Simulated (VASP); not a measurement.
Consider the following.

```
CELL_PARAMETERS angstrom
      2.29952    -3.98288     0.00000
      2.29952     3.98288     0.00000
      0.00000     0.00000     7.35423
ATOMIC_POSITIONS crystal
  Pb 0.00000 0.00000 0.00000
  I  0.33333 0.66667 0.25212
  I  0.66667 0.33333 0.74788
```

Method: MS2 meta-GGA, VASP's PBE PAW potentials (set 64) (plane waves; VASP). Run with 520 eV cut-off, 5×5×3 Γ-centred mesh, Gaussian smearing of 0.050 eV, potentials Pb_d I.

Q: Estimate the energy per atom (σ→0).

A: 
```json
{
  "energy per atom (σ→0)": "6.859 eV/atom"
}
```

The absolute energy has meaning only against runs of the same code, potentials and settings.

The compound is PbI2 in the 1T layered structure. It was relaxed first, which changed the volume by +7 %. The start is the result of an earlier pass.
